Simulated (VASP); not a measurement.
Computed with LDA (Ceperley-Alder, Perdew-Zunger), VASP's LDA PAW potentials (set 64) (plane waves; VASP).

The input files of a VASP run:

POSCAR:
```
MgB2
1
    1.4947895792    -2.5890509862     0.0000000000
    1.4947895792     2.5890509862     0.0000000000
   -0.0000000000    -0.0000000000     3.3483882653
Mg B
1 2
Direct
  1.0000000000   1.0000000000   0.0000000000
  0.3333330000   0.6666670000   0.5000000000
  0.6666670000   0.3333330000   0.5000000000
```

File KPOINTS:
```
Automatic mesh
0
Gamma
12 12 9
0 0 0
```

**INCAR**
```
SYSTEM=MgB2
PREC=Accurate; ENCUT=620; LREAL=.False.
LASPH=.True.
EDIFF=1E-6; NELM=100; ALGO=Normal
ISMEAR=1; SIGMA=0.1
IBRION=2; NSW=40; ISIF=3
EDIFFG=-0.02; PSTRESS=100
LWAVE=.False.; LCHARG=.False.
```

POTCAR, in this order: Mg B (LDA.64 set). Program: vasp_std.

What does the run give for the energy per atom (σ→0, without the PV term) and band gap (on the k-mesh)?

The energy per atom (σ→0) is -5.750 eV/atom and the band gap (on the k-mesh) is none (metal, semimetal or under 0.01 eV).

### OSZICAR
```
...
DAV:   6    -0.175545031105E+02    0.17026E+01   -0.27960E+00  1656   0.959E+00    0.252E+00
DAV:   7    -0.172596085858E+02    0.29489E+00   -0.14516E+00  1832   0.677E+00    0.696E-01
DAV:   8    -0.172562011671E+02    0.34074E-02   -0.12606E-01  1640   0.238E+00    0.355E-01
DAV:   9    -0.172486031227E+02    0.75980E-02   -0.23504E-02  1760   0.875E-01    0.486E-02
DAV:  10    -0.172485485815E+02    0.54541E-04   -0.10100E-03  2152   0.222E-01    0.206E-02
DAV:  11    -0.172485391383E+02    0.94432E-05   -0.74702E-05  1704   0.567E-02    0.376E-03
DAV:  12    -0.172485381791E+02    0.95918E-06   -0.58186E-06  1784   0.149E-02
   1 F= -.15630920E+02 E0= -.15631055E+02  d E =-.156309E+02
```

The compound is MgB2 in the AlB2 type structure. It was relaxed first under an external pressure of 10 GPa. With PSTRESS set, F and E0 in the last line of OSZICAR include the PV term, so they are enthalpies; the energy per atom leaves it out.
